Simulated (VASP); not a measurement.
Data:

```xyz
5
Lattice="3.9479 0.0000 0.0000 0.0000 3.9479 0.0000 0.0000 0.0000 3.9479" Properties=species:S:1:pos:R:3 pbc="T T T"
Na     0.0000     0.0000     0.0000
Ta     1.9739     1.9739     1.9739
O      1.9739     0.0000     1.9739
O      0.0000     1.9739     1.9739
O      1.9739     1.9739     0.0000
```

The numbers are results of r2SCAN meta-GGA, VASP's PBE PAW potentials (set 64) (plane waves; VASP 6.6.1), not measurements. Run with 520 eV cut-off, 7×7×7 Γ-centred mesh, Gaussian smearing of 0.010 eV, potentials Na_pv Ta_pv O.

Question: Give the direction-averaged independent-particle dielectric function (no local fields, no excitons; a broadening of 0.1 eV leaves a tail below the gap, and fine structure carries the noise of the k-mesh).

Answer: 
```tsv
ħω (eV)	ε₁	ε₂
0.00	4.62	0.00
0.20	4.63	0.00
0.40	4.64	0.01
0.70	4.67	0.01
0.90	4.70	0.02
1.20	4.76	0.02
1.40	4.81	0.03
1.70	4.91	0.04
1.90	5.00	0.05
2.10	5.10	0.06
2.40	5.30	0.08
2.60	5.47	0.10
2.90	5.83	0.15
3.10	6.19	0.22
3.40	7.17	0.66
3.60	7.60	2.47
3.80	5.41	2.58
4.10	6.80	1.12
4.30	8.07	1.85
4.60	9.56	5.85
4.80	5.52	10.11
5.10	0.49	3.41
5.30	3.05	1.70
5.60	5.83	2.89
5.80	6.19	5.86
6.00	3.67	7.57
6.30	1.14	4.70
6.50	2.11	4.34
6.80	0.28	5.06
7.00	-0.66	3.81
7.30	0.62	2.06
7.50	0.90	2.01
7.70	0.93	1.54
8.00	2.40	1.08
8.20	3.18	2.45
8.50	1.88	1.48
8.70	3.01	1.56
9.00	3.27	3.32
9.20	1.60	3.54
9.50	2.14	2.12
```
ε₂ peaks at 4.8 eV (height 10.1), 6.0 eV (height 7.6), 6.7 eV (height 5.7), 8.3 eV (height 3.3), 9.1 eV (height 4.0); ε₁(0) averages 4.62, so the electronic refractive index below the gap tends to √4.62 = 2.15.

The structure comes from a computed database's NaTaO3 entry (Pm-3m); how it stands against other phases isn't given here. The cell was not relaxed at this level.
